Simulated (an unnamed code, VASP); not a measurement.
# Ir (free-standing square Ir monolayer, spacing 2.74 A): VASP beside the unnamed code

Wanted: the spread between two codes on one cell, functional and k mesh.

Calculated with the unnamed code; plane waves, with VASP 6.6.1 beside it; single point at PBE and single point at PBE, DFT+U.

## Step 1: Starting point

The cell holds 2 atoms: 2 Ir. Its edges and angles: a = 5.480 Å, b = 2.740 Å, c = 14.000 Å, α = 90.0°, β = 90.0°, γ = 90.0°. It derives from Ir (free-standing square Ir monolayer, spacing 2.74 A), repeated 2×1×1. Model lattice. Vacuum lies along c.

## Step 2: VASP: single point, PBE

A single point gives forces, pressure and levels at one fixed geometry, so differences don't come from the geometry; what else differs is listed under the comparison.

Lines of VASP's logs that name or quote its potential files are left out.

Contents of INCAR:

```
SYSTEM = Ir
PREC = Normal
ENCUT = 350
EDIFF = 1E-06
NELM = 150
ISMEAR = 0
SIGMA = 0.1
LREAL = .FALSE.
ALGO = Normal
GGA = PE
NBANDS = 18
ISPIN = 2
MAGMOM = 0.6 0.6
LMAXMIX = 4
LORBIT = 11
LWAVE = .FALSE.
LCHARG = .FALSE.
KPAR = 2
AMIX = 0.2
BMIX = 1E-04
AMIX_MAG = 0.8
BMIX_MAG = 1E-04
NEDOS = 1200
LASPH = .TRUE.
```

Contents of POSCAR:

```
Ir
1.0
    5.4800000000      0.0000000000      0.0000000000
    0.0000000000      2.7400000000      0.0000000000
    0.0000000000      0.0000000000     14.0000000000
Ir
2
Direct
    0.0000000000      0.0000000000      0.5000000000
    0.5000000000      0.0000000000      0.5000000000
```

Contents of KPOINTS:

```
Automatic mesh
0
Gamma
4 8 1
0 0 0
```

PAW data sets: Ir (PBE family, release 64).

On the command line:

```sh
> mpirun -np 2 vasp_std
```

Numbers of over 12 decimals in the logs are rounded to 6 here.

The log of the run:

```text
[banner, memory and clock lines left out]
running    2 mpi-ranks, on    1 nodes
 distrk:  each k-point on    1 cores,    2 groups
 distr:  one band on    1 cores,    1 groups

 POSCAR found type information on POSCAR Ir
 POSCAR found :  1 types and       2 ions
 LDA part: xc-table for (Slater+PW92), standard interpolation
 POSCAR, INCAR and KPOINTS ok, starting setup
 FFT: planning ... GRIDC
 FFT: planning ... GRID_SOFT
 FFT: planning ... GRID
 WAVECAR not read
 entering main loop
       N       E                     dE             d eps       ncg     rms          rms(c)
DAV:   1     0.957397922109E+02    0.95740E+02   -0.44443E+03  1080   0.517E+02
DAV:   2    -0.425171063410E+01   -0.99992E+02   -0.86041E+02  1328   0.173E+02
DAV:   3    -0.126935676393E+02   -0.84419E+01   -0.78389E+01  1286   0.470E+01
DAV:   4    -0.128494384791E+02   -0.15587E+00   -0.14909E+00  1242   0.824E+00
DAV:   5    -0.128520458511E+02   -0.26074E-02   -0.26034E-02  1274   0.875E-01    0.764E+00
DAV:   6    -0.121153599651E+02    0.73669E+00   -0.10482E+00  1344   0.882E+00    0.470E+00
DAV:   7    -0.119766070853E+02    0.13875E+00   -0.61395E-01  1380   0.648E+00    0.378E+00
DAV:   8    -0.119811882319E+02   -0.45811E-02   -0.68501E-03  1222   0.500E-01    0.354E+00
DAV:   9    -0.119845317139E+02   -0.33435E-02   -0.52201E-02  1112   0.130E+00    0.119E+00
DAV:  10    -0.119862824293E+02   -0.17507E-02   -0.23093E-03  1118   0.331E-01    0.887E-01
DAV:  11    -0.119857776103E+02    0.50482E-03   -0.15484E-03  1106   0.219E-01    0.395E-01
DAV:  12    -0.119860443881E+02   -0.26678E-03   -0.74997E-04  1114   0.195E-01    0.155E-01
DAV:  13    -0.119861611899E+02   -0.11680E-03   -0.23687E-05  1106   0.343E-02    0.140E-01
DAV:  14    -0.119864550231E+02   -0.29383E-03   -0.55112E-04  1112   0.108E-01    0.614E-02
DAV:  15    -0.119865532285E+02   -0.98205E-04   -0.47277E-05  1084   0.402E-02    0.491E-02
DAV:  16    -0.119865560698E+02   -0.28413E-05   -0.14084E-06   944   0.898E-03    0.484E-02
DAV:  17    -0.119865725816E+02   -0.16512E-04   -0.76999E-06  1114   0.178E-02    0.409E-02
DAV:  18    -0.119866083786E+02   -0.35797E-04   -0.39383E-05  1086   0.395E-02    0.248E-02
DAV:  19    -0.119866169284E+02   -0.85498E-05   -0.19663E-05  1124   0.267E-02    0.118E-02
DAV:  20    -0.119866233571E+02   -0.64287E-05   -0.99911E-07   936   0.755E-03    0.753E-03
DAV:  21    -0.119866252236E+02   -0.18665E-05   -0.28701E-07   846   0.424E-03    0.262E-03
DAV:  22    -0.119866252600E+02   -0.36373E-07   -0.87394E-08   824   0.239E-03
   1 F= -.11986625E+02 E0= -.11972066E+02  d E =-.291177E-01  mag=     1.9588
```

OUTCAR, selected parts (step 2):

```text
ion  position               nearest neighbor table
   1  0.000  0.000  0.500-   2 2.74   2 2.74
   2  0.500  0.000  0.500-   1 2.74   1 2.74

  LATTYP: Found a simple orthorhombic cell.
 ALAT       =     2.7400000000
 B/A-ratio  =     2.0000000000
 C/A-ratio  =     5.1094890511

 Subroutine GETGRP returns: Found  8 space group operations
 (whereof  8 operations were pure point group operations)

The static configuration has the point symmetry D_2h.

 Found     15 irreducible k-points:

   k-points           NKPTS =     15   k-points in BZ     NKDIM =     15   number of bands    NBANDS=     18

   dimension x,y,z NGX =    28 NGY =   14 NGZ =   64
   dimension x,y,z NGXF=    56 NGYF=   28 NGZF=  128

   ENCUT  =  350.0 eV  25.72 Ry    5.07 a.u.   8.36  4.18 21.36*2*pi/ulx,y,z

   NELECT =      18.0000    total number of electrons

 k-points in reciprocal lattice and weights: Automatic mesh
   0.00000000  0.00000000  0.00000000       0.031
   0.25000000  0.00000000  0.00000000       0.062
   0.50000000  0.00000000  0.00000000       0.031
   0.00000000  0.12500000  0.00000000       0.062
   0.25000000  0.12500000  0.00000000       0.125
   0.50000000  0.12500000  0.00000000       0.062
   0.00000000  0.25000000  0.00000000       0.062
   0.25000000  0.25000000  0.00000000       0.125
   0.50000000  0.25000000  0.00000000       0.062
[...]
0.25000000  0.50000000  0.00000000       0.062
   0.50000000  0.50000000  0.00000000       0.031

 average (electrostatic) potential at core
       1 -61.6920       2 -61.6920

 E-fermi :  -3.8819

 spin component 1
 k-point     1 :       0.0000    0.0000    0.0000
  band No.  band energies     occupation
    ...
      5      -5.7513      1.00000
      6      -4.9736      1.00000
      7      -4.7897      1.00000
      8      -3.9264      0.73528
      9      -3.9264      0.73528
     10      -3.6531      0.00060
     11      -3.1408      0.00000
     12      -2.0976      0.00000
     13      -2.0031      0.00000
     14       0.9761      0.00000
    ...

 k-point     2 :       0.2500    0.0000    0.0000
  band No.  band energies     occupation
    ...
      6      -4.9563      1.00000
      7      -4.7417      1.00000
      8      -4.6481      1.00000
      9      -4.1053      0.99921
     10      -3.8875      0.53108
     11      -3.6942      0.00396
     12      -3.4543      0.00000
     13      -1.2571      0.00000
     14       1.6198      0.00000
     15       2.0760      0.00000
    ...

 k-point     3 :       0.5000    0.0000    0.0000
  band No.  band energies     occupation
    ...
      6      -5.7251      1.00000
      7      -5.3163      1.00000
      8      -5.3163      1.00000
      9      -4.1377      0.99985
     10      -4.1377      0.99985
     11      -3.7919      0.10133
     12      -3.7919      0.10133
     13       0.0769      0.00000
     14       0.0769      0.00000
     15       2.9702      0.00000
    ...

 k-point     4 :       0.0000    0.1250    0.0000
  band No.  band energies     occupation
    ...
      6      -5.6311      1.00000
      7      -4.7005      1.00000
      8      -4.6481      1.00000
      9      -4.1335      0.99981
     10      -3.8875      0.53108
     11      -3.4543      0.00000
     12      -1.2571      0.00000
     13      -1.1443      0.00000
     14       1.0480      0.00000
     15       2.0760      0.00000
    ...

 k-point     5 :       0.2500    0.1250    0.0000
  band No.  band energies     occupation
    ...
      6      -5.5167      1.00000
      7      -4.8618      1.00000
      8      -4.7998      1.00000
      9      -4.2914      1.00000
     10      -4.1887      0.99999
     11      -3.7836      0.08223
     12      -3.4026      0.00000
     13      -0.6311      0.00000
     14       2.1631      0.00000
     15       2.3750      0.00000
    ...

 k-point     6 :       0.5000    0.1250    0.0000
  band No.  band energies     occupation
    ...
      8      -5.2240      1.00000
      9      -4.4076      1.00000
     10      -4.4076      1.00000
     11      -4.3100      1.00000
     12      -4.3100      1.00000
     13       0.6285      0.00000
     14       0.6285      0.00000
     15       3.2707      0.00000
     16       3.2707      0.00000
     17       4.5262      0.00000
    ...

  Total      -11.7607993    -11.7608125     -0.0450350     -0.0000000      0.0000000      0.0000000
  in kB      -89.6371963    -89.6372970     -0.3432427     -0.0000000      0.0000000      0.0000000
  external PRESSURE =     -59.8725787 kB  Pullay stress =       0.0000000 kB

  energy-cutoff  :      350.00
  volume of cell :      210.21
      direct lattice vectors                 reciprocal lattice vectors
     5.480000000  0.000000000  0.000000000     0.182481752  0.000000000  0.000000000
     0.000000000  2.740000000  0.000000000     0.000000000  0.364963504  0.000000000
     0.000000000  0.000000000 14.000000000     0.000000000  0.000000000  0.071428571

 POSITION                                       TOTAL-FORCE (eV/Angst)
 -----------------------------------------------------------------------------------
      0.00000      0.00000      7.00000         0.000000      0.000000     -0.000000
      2.74000      0.00000      7.00000         0.000000     -0.000000      0.000000
 -----------------------------------------------------------------------------------
    total drift:                                0.000000      0.000000      0.000000

  FREE ENERGIE OF THE ION-ELECTRON SYSTEM (eV)
  ---------------------------------------------------
  free  energy   TOTEN  =       -11.9866252600 eV

  energy  without entropy=      -11.9575076067  energy(sigma->0) =      -11.97206643

 total charge
# of ion       s       p       d       tot
------------------------------------------
    1        0.646   0.238   6.771   7.655
    2        0.646   0.238   6.771   7.655
--------------------------------------------------
tot          1.293   0.476  13.541  15.310

 magnetization (x)
# of ion       s       p       d       tot
------------------------------------------
    1        0.038   0.002   0.888   0.928
    2        0.038   0.002   0.888   0.928
--------------------------------------------------
tot          0.075   0.005   1.776   1.856

[... 6 further parts left out ...]
```

## Step 3: unnamed code: single point, PBE

The unnamed code runs on its default PAW (the set named soft_2) files.

The same cell, functional, mesh and smearing now go to the unnamed code, which takes its cutoff from its data sets.

Contents of input.yaml:

```yaml
crystal:
  lattice:
    - [5.48, 0.0, 0.0]
    - [0.0, 2.74, 0.0]
    - [0.0, 0.0, 14.0]
  atoms:
    - { symbol: Ir, position: [0.0, 0.0, 0.5], spin: 0.6 }
    - { symbol: Ir, position: [0.5, 0.0, 0.5], spin: 0.6 }
hamiltonian:
  xc: pbe
  pseudopotentials: { kind: paw }
magnetization:
  spin_polarized: true
kpoints:
  mp_grid: { grid: [4, 8, 1] }
scf:
  occupations: { method: gaussian, width: 0.1 }
  n_extra_bands: 6
output:
  forces: true
  eigenvalues: true
```

On the command line:

```sh
> dft run input.yaml --threads 2 --pin off --max-ram 4608MiB --backend cpu --events-out ev --progress --plain --runs-dir out
```

The log of the run:

```text
scf.n_extra_bands = 6 over 17 filled bands (N_el = 34.0): the run solves 23 bands
Engine: dft, x86_64-unknown-linux-gnu
Pseudopotentials: kind: paw
Pseudopotential: Ir, paw, valence charge 17, recommended cutoff 420 eV (normal), Ir.paw
Functional definition: PBE
  parameter kappa = 0.804
  parameter beta = 0.066725
  exchange = pbe_x(kappa = kappa, mu = beta*pi^2/3)
  correlation = pbe_c(beta = beta)
Crystal: 2 atoms, lattice volume = 210.213 Å³
Basis set: ecut = 420 eV, 4133 PW (Γ), exchange–correlation on 80×40×192 points (8 copies of the dense FFT grid, shifted against one another)
Bands: 23, of which v1, the nominal top of the filled ones, is band 17 counted from 1 (16 counted from 0)
Symmetry: 16 space group operations
Space group: P4/mmm (ITA 123), of the structure as read, at distance tolerance 5.9e-5 Å
Magnetic group: BNS 123.339 (UNI 999), of the structure as read, at distance tolerance 5.9e-5 Å
k-points: 15 of 32
Non-local potential: Ir, projectors of the file, l = 0: 3, l = 1: 2, l = 2: 2, l = 3: 1
PAW form: soft (Blöchl's): semilocal exchange-correlation on the pseudo side does not see the compensation charge
PAW one-centre angular grid: Ir, 590 points (default); XC on 64 Gauss nodes
Initial density: superposition of atomic densities (neutral atoms: chi_scale 0, normalization atom)
Starting moments: Σ|m| = 1.2 μB on 2 of 2 sites
Initial wavefunctions: pseudopotential atomic-orbital guess
Functional: x = pbe(κ = 0.804, μ = 0.219515), c = pbe(β = 0.066725)
iter 1 solved again at ethr=4.45e-4 eV; its pass at ethr=3.10e-3 eV (dr2=1.51e-1 eV) is discarded
SCF iter   1: F=—  HF=-23864.467096 eV  |F-HF|=—  |Δ(HF+E_count)|=         —  Δρ=9.06e-3 (↑9.06e-3 ↓6.01e-3)  dr2=1.54e-1  dr2_m=3.40e-2  M=1.260 μB ∫|m|=1.269 μB  β_m=0.30  ethr=4.45e-4  ⟨swp⟩=1.2  Hψ=4118  notcnv=0
Mixer restart at iter 1: flushing history
preconditioner: auto → LDOS  [metal: Δε(μ)=0.031 eV  Ē_g=5.499 eV  σ=0.100 eV  W_gap=0.17  n_scr=22 (ndim 8)  ℏωp=10.9 eV  f_vac=0.687  D(μ)=6.13/eV (n_scr^D=32)]
spin=Collinear: LDOS preconditioning applied to the charge; magnetization (m = ρ↑ − ρ↓) channel mixes plain (no charge-response kernel on spin).
SCF iter   2: F=—  HF=-23864.655318 eV  |F-HF|=—  |Δ(HF+E_count)|=   1.88e-1  Δρ=6.75e-3 (↑6.75e-3 ↓5.47e-3)  dr2=6.99e-2  dr2_m=4.06e-2  M=1.480 μB ∫|m|=1.491 μB  β_m=0.65  ethr=4.45e-4  ⟨swp⟩=1.6  Hψ=714  notcnv=0
SCF iter   3: F=—  HF=-23864.860150 eV  |F-HF|=—  |Δ(HF+E_count)|=   2.05e-1  Δρ=1.69e-3 (↑1.32e-3 ↓1.69e-3)  dr2=3.09e-3  dr2_m=3.23e-3  M=1.769 μB ∫|m|=1.783 μB  β_m=0.73  ethr=2.05e-4  ⟨swp⟩=2.1  Hψ=1167  notcnv=0
SCF iter   4: F=—  HF=-23864.865566 eV  |F-HF|=—  |Δ(HF+E_count)|=   5.42e-3  Δρ=9.69e-4 (↑9.69e-4 ↓9.25e-4)  dr2=4.52e-4  dr2_m=1.36e-3  M=1.841 μB ∫|m|=1.855 μB  β_m=0.86  ethr=9.08e-6  ⟨swp⟩=2.0  Hψ=1135  notcnv=0  defer=6
SCF iter   5: F=—  HF=-23864.866729 eV  |F-HF|=—  |Δ(HF+E_count)|=   1.16e-3  Δρ=5.45e-4 (↑4.83e-4 ↓5.45e-4)  dr2=1.03e-4  dr2_m=4.45e-4  M=1.889 μB ∫|m|=1.906 μB  β_m=0.91  ethr=1.33e-6  ⟨swp⟩=2.3  Hψ=1212  notcnv=0  defer=8
SCF iter   6: F=—  HF=-23864.866808 eV  |F-HF|=—  |Δ(HF+E_count)|=   7.90e-5  Δρ=3.43e-4 (↑3.43e-4 ↓3.22e-4)  dr2=3.86e-5  dr2_m=1.90e-4  M=1.909 μB ∫|m|=1.926 μB  β_m=0.96  ethr=3.02e-7  ⟨swp⟩=2.4  Hψ=1099  notcnv=0  defer=8
SCF iter   7: F=—  HF=-23864.866843 eV  |F-HF|=—  |Δ(HF+E_count)|=   3.54e-5  Δρ=1.49e-4 (↑1.42e-4 ↓1.49e-4)  dr2=6.12e-6  dr2_m=3.62e-5  M=1.927 μB ∫|m|=1.945 μB  β_m=0.98  ethr=1.13e-7  ⟨swp⟩=2.5  Hψ=1297  notcnv=0  defer=8
SCF iter   8: F=—  HF=-23864.866841 eV  |F-HF|=—  |Δ(HF+E_count)|=   1.92e-6  Δρ=2.35e-5 (↑2.16e-5 ↓2.35e-5)  dr2=9.24e-7  dr2_m=6.50e-7  M=1.943 μB ∫|m|=1.961 μB  β_m=0.99  ethr=1.80e-8  ⟨swp⟩=3.0  Hψ=1344  notcnv=0  defer=8
SCF iter   9: F=—  HF=-23864.866842 eV  |F-HF|=—  |Δ(HF+E_count)|=   2.77e-7  Δρ=9.14e-6 (↑7.43e-6 ↓9.14e-6)  dr2=3.16e-8  dr2_m=1.19e-7  M=1.943 μB ∫|m|=1.962 μB  β_m=0.99  ethr=2.72e-9  ⟨swp⟩=2.0  Hψ=990  notcnv=0  defer=8
SCF iter  10: F=—  HF=-23864.866842 eV  |F-HF|=—  |Δ(HF+E_count)|=   8.41e-8  Δρ=1.19e-6 (↑3.80e-7 ↓1.19e-6)  dr2=2.31e-9  dr2_m=9.50e-10  M=1.944 μB ∫|m|=1.963 μB  β_m=0.99  ethr=9.28e-11  ⟨swp⟩=3.0  Hψ=1339  notcnv=0  defer=8
SCF iter  11: F=-23864.866842 eV  HF=-23864.866842 eV  |F-HF|=1.86e-10  |Δ(HF+E_count)|=   3.30e-9  Δρ=1.61e-7 (↑1.61e-7 ↓1.24e-7)  dr2=5.71e-11  dr2_m=5.39e-12  M=1.944 μB ∫|m|=1.963 μB  ethr=6.79e-12  ⟨swp⟩=3.7  Hψ=2539  notcnv=0
SCF 1 converged in 11 iterations: F = -23864.866842 eV  dr2 = 5.71e-11
  greatest PAW one-centre occupation: 1.000 electrons in one spin orbital (limit 2), on the Ir atom at site 1 (counted from 0), in its partial waves of l = 0
SCF converged after 11 iterations
Magnetization: 1.9444 μB (17.9722 up, 16.0278 down)
Absolute magnetization: 1.9630 μB (∫|ρ↑−ρ↓|, with the PAW one-centre terms)
Spin contamination: 0.0050 ħ² per cell (⟨S²⟩ above its minimum at these occupations)
Per-site moments (μB) at R_I (Å): [(0.859882, 1.130250), (0.859882, 1.130250)]
Free energy (F): -23864.866842 eV
Harris-Foulkes:  -23864.866842 eV  (|F-HF|=1.86e-10)
Internal energy: -23864.839146 eV  (E = F + TS)
E sigma→0 (E₀):  -23864.852994 eV
Entropy (-TS):   -0.027696 eV (-13.848 meV/atom)
Fermi energy:    -1.796266 eV
--- Per-component energies (eV) ---
  E_band       = -1041.222432
  E_kinetic    = 1229.422561
  E_local      = -15578.985056  (includes V_loc(G=0)·N_el)
  E_nonlocal   = 150.368995
  E_hartree    = 7103.998516
  E_xc         = -525.087745
  E_vxc        = -585.170115  (∫ρ·V_xc dr)
  E_paw        = -18447.385273  (= ΣΔE_a)
  E_vpaw       = -464.856066  (= ΣTr[D̂ρ^β])
  E_aug_tail   = 0.000121  (compensation charges beyond the density's cutoff)
  E_ewald      = 2202.828735
  E_smearing   = -0.027696  (= −TS)
  E_closure    = -0.000000  (closes the sum)
  Σ components = -23864.866842   (vs F -23864.866842, Δ=0.00e0)
--- Forces (eV/Å), atoms counted from 1 ---
  atom   1  Ir     0.00000000    -0.00000000    -0.00000000
  atom   2  Ir     0.00000000    -0.00000000    -0.00000000
  max |Σ_I F_I| component: 8.48e-28 eV/Å
--- Band table (eV; the first three rows and the last of 30) ---
  k-point 0 ↑: bands = [... 13 lower, -2.8785, -2.7067, -1.8381, -1.8381, -1.5631, -1.0347, -0.0274, 0.0656, ... 2 higher]
  k-point 1 ↑: bands = [... 13 lower, -3.5523, -2.6171, -2.5659, -2.0476, -1.7989, -1.3512, 0.8160, 0.9326, ... 2 higher]
  k-point 2 ↑: bands = [... 13 lower, -3.4344, -3.2365, -2.9866, -2.3564, -2.0394, -1.7027, 2.1499, 2.5517, ... 2 higher]
  k-point 14 ↓: bands = [... 13 lower, -3.0892, -2.3267, -2.3267, -1.5570, -1.5570, 2.7326, 2.7326, 3.7570, ... 2 higher]
```

It took 4.4 s on 2 threads of Intel Xeon Platinum 8259CL at 2.50GHz (Skylake/Cascade Lake), shared host; peak memory 0.56 GiB; 8.3 s of CPU time.

(Continued in part 2 of 2.)

[Lines on the potential files, build, host, timing and source positions are cut from VASP's logs without a mark.]

[Logs are printed without paths, hosts, clocks, repeated set-up lines and the standing remarks that a program may print on its own settings, such as how far it seeks lower states.]

[Hosts, paths, dates, database ids (printed as entryN), source tags and the programs' standing remarks are cut or masked in the printed files.]
